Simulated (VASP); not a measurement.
Write the native input for VASP 6.6.1 that does the following.

| Item | Value |
| --- | --- |
| Task | single point |
| Functional | r2SCAN |
| Potentials or basis | VASP PAW PBE potentials, release 64 (Ac, C) |
| Cutoff | 520 eV |
| k mesh | 10 × 10 × 10 |
| Occupations | gaussian, width 0.05 eV |
| Spin | no spin polarisation |
| Dipole correction | no |
| Further INCAR settings | ALGO = Normal; EDIFF = 1e-06; NBANDS = 14 |

AcC:

```
Ac C
1.0
     0.00000    2.82094    2.82094
     2.82094    0.00000    2.82094
     2.82094    2.82094    0.00000
Ac C
1 1
Cartesian
  2.8209 2.8209 2.8209
  0.0000 0.0000 0.0000
```

The cell comes from a database or a generator and needn't be the stable form of this composition.

These files were run (other wordings do the same):

POSCAR

```
AcC
1.0
    0.0000000000      2.8209385890      2.8209385890
    2.8209385890      0.0000000000      2.8209385890
    2.8209385890      2.8209385890      0.0000000000
Ac C
1 1
Direct
    0.5000000000      0.5000000000      0.5000000000
    0.0000000000      0.0000000000      0.0000000000
```

INCAR.step1

```
SYSTEM = AcC
  PREC = Accurate
  ENCUT = 520
  ISMEAR = 0
  SIGMA = 0.05
  LREAL = .False.
  LASPH = .True.
  NELM = 100
  NBANDS = 14
  GGA = PE
  ALGO = Normal
  EDIFF = 1E-4
  LWAVE = .True.
  LCHARG = .False.
```

INCAR.step2

```
SYSTEM = AcC
  PREC = Accurate
  ENCUT = 520
  EDIFF = 1E-6
  ISMEAR = 0
  SIGMA = 0.05
  LREAL = .False.
  LASPH = .True.
  NELM = 100
  ALGO = Normal
  ISIF = 2
  LWAVE = .False.
  LCHARG = .False.
  METAGGA = R2SCAN
  LMIXTAU = .True.
  NBANDS = 14
  ISTART = 1
```

KPOINTS

```
Automatic mesh
0
Gamma
  10 10 10
  0 0 0
```

Potentials or basis: VASP PAW PBE potentials, release 64 (Ac, C).

The run is started by

```sh
$ cat potpaw_PBE.64/Ac/POTCAR potpaw_PBE.64/C/POTCAR > POTCAR
$ cp INCAR.step1 INCAR
$ mpirun -np 1 vasp_std > vasp.out
$ cp INCAR.step2 INCAR
$ mpirun -np 1 vasp_std > vasp.out
```

Results of the run:

```json
{
  "Pressure": "0.1 GPa",
  "Band gap on the k mesh": "none (metal or under the smearing width)"
}
```

Caveat: the PAW data sets were made with another functional, which shifts forces and pressure a little; spin-orbit coupling is left out, which moves the levels of the heavy elements.

Run time: 110 s on 1 thread of Intel(R) Xeon(R) Platinum 8488C (Sapphire Rapids), on a shared host, peak memory 0.2 GiB.
